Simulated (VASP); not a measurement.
Given:

```yaml
crystal:
  lattice:
    - [3.97428, 0.00000, 0.00000]
    - [0.00000, 3.97428, 0.00000]
    - [0.00000, 0.00000, 3.97428]
  atoms:
    - { symbol: Na, position: [0.00000, 0.00000, 0.00000] }
    - { symbol: Nb, position: [0.50000, 0.50000, 0.50000] }
    - { symbol: O, position: [0.50000, 0.50000, 0.00000] }
    - { symbol: O, position: [0.00000, 0.50000, 0.50000] }
    - { symbol: O, position: [0.50000, 0.00000, 0.50000] }
```

Computed with modified Becke-Johnson potential (mBJ), VASP's PBE PAW potentials (set 64) (plane waves; VASP 6.6.1). Settings: 500 eV cut-off, 4×4×4 Γ-centred mesh, Gaussian smearing of 0.050 eV, potentials Na_pv Nb_sv O.

mBJ is a potential without an energy functional, so only the levels count.

### Question
Give the energies of bands 11 to 22 at the high-symmetry points, in eV from the valence-band maximum.

### Answer

| band | Γ | X | M | R |
|---|---|---|---|---|
| 11 | -2.30 | -5.29 | -5.66 | -5.65 |
| 12 | -2.30 | -2.43 | -4.83 | -5.65 |
| 13 | -2.30 | -2.43 | -4.08 | -4.25 |
| 14 | -1.00 | -1.98 | -2.41 | -3.99 |
| 15 | -1.00 | -1.98 | -2.41 | -3.99 |
| 16 | -1.00 | -1.93 | -1.59 | -3.99 |
| 17 | -0.84 | -1.22 | -1.52 | 0.00 |
| 18 | -0.84 | -0.89 | -1.52 | 0.00 |
| 19 | -0.84 | -0.89 | -0.01 | 0.00 |
| 20 | 2.44 | 2.48 | 4.77 | 5.93 |
| 21 | 2.44 | 4.75 | 4.77 | 5.93 |
| 22 | 2.44 | 4.75 | 5.91 | 5.93 |

The gap is indirect, 2.44 eV, from the valence maximum at R to the conduction minimum at Γ.

The structure comes from a computed database's NaNbO3 entry (Pm-3m); how it stands against other phases isn't given here. It was relaxed first. The cell's shape comes from a PBE relaxation.
